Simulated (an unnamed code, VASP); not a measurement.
# HfTe2 in VASP and in the unnamed code

File INCAR:

```
ALGO     = Normal         # electronic algorithm
DIPOL    = 0.5 0.5 0.287
EDIFF    = 1E-7           # SCF threshold, eV
ENCUT    = 520            # plane-wave cutoff, eV
GGA      = PE             # functional
IDIPOL   = 3            
ISIF     = 2              # what is computed and relaxed
ISMEAR   = -1             # smearing method
LASPH    = True           # aspherical terms in the spheres
LCHARG   = False          # write CHGCAR
LDIPOL   = True         
LREAL    = False          # projectors in reciprocal space
LWAVE    = False          # write WAVECAR
NBANDS   = 18             # bands
NELM     = 100            # most SCF steps
PREC     = Accurate       # precision mode
SIGMA    = 0.02           # smearing width, eV
```

KPOINTS

```
k-points
0
Gamma
  6 6 1
```

The input POSCAR:

```
HfTe2
1.0
    4.0291920155      0.0000000000      0.0000000000
   -2.0145960078      3.4893826421      0.0000000000
    0.0000000000      0.0000000000     31.3519144792
Hf Te
1 2
Direct
    0.0000000000      0.0000000000      0.2870638093
    0.3333333333      0.6666666667      0.3420470742
    0.6666666667      0.3333333333      0.2320805445
```

Input for the unnamed code:

```yaml
crystal:
  lattice:
    - [4.0291920155, 0.0, 0.0]
    - [-2.0145960078, 3.4893826421, 0.0]
    - [0.0, 0.0, 31.3519144792]
  atoms:
    - { symbol: Hf, position: [0.0, 0.0, 0.2870638093] }
    - { symbol: Te, position: [0.3333333333, 0.6666666667, 0.3420470742] }
    - { symbol: Te, position: [0.6666666667, 0.3333333333, 0.2320805445] }
  periodic: [true, true, false]
kpoints:
  mp_grid: { grid: [6, 6, 1] }
hamiltonian:
  xc: pbe
scf:
  occupations: { method: fermi_dirac, width: 0.02 }
  n_extra_bands: 4
output:
  forces: true
  stress: true
  eigenvalues: true
  write_density: true
  write_potential: true
  elf: true
  volumetric_format: npy
```

The cell was built by a generator and needn't be a form met in nature.

Alike in both runs: task single point; functional PBE; k mesh 6 × 6 × 1; occupations fermi-dirac, width 0.02 eV; no spin polarisation.

```csv
,VASP,unnamed code
version,VASP 6.6.1,unnamed code
potentials or method,"VASP PAW PBE potentials, release 64 (Hf_pv, Te)","plane waves, PAW"
plane-wave cutoff (eV),520,420
valence electrons in the cell,22,58
```

```tsv
	VASP	unnamed code	unnamed code less VASP
rms of the force components (eV/Å)	0.106	0.118	+0.0122
```

Atom by atom the forces differ by 0.012 eV/Å (rms over components). The two sets of potentials don't hold the same shells in valence. The unnamed code warned: «xc_potential_rough_in_thin_density».

Spin-orbit coupling is left out, which matters for the levels of Hf, Te.

Time and hardware:

- unnamed code: 5.6 s of wall time on 4 threads of an Arm Neoverse N1, started by `dft run input.yaml --threads 4 --pin off --max-ram 4608MiB --backend cpu --events-out ev --progress --plain --runs-dir out`.

Each time is that of a single run on a shared host, so it is rough. A run may also have computed things that aren't shown. The unnamed code was a development build.
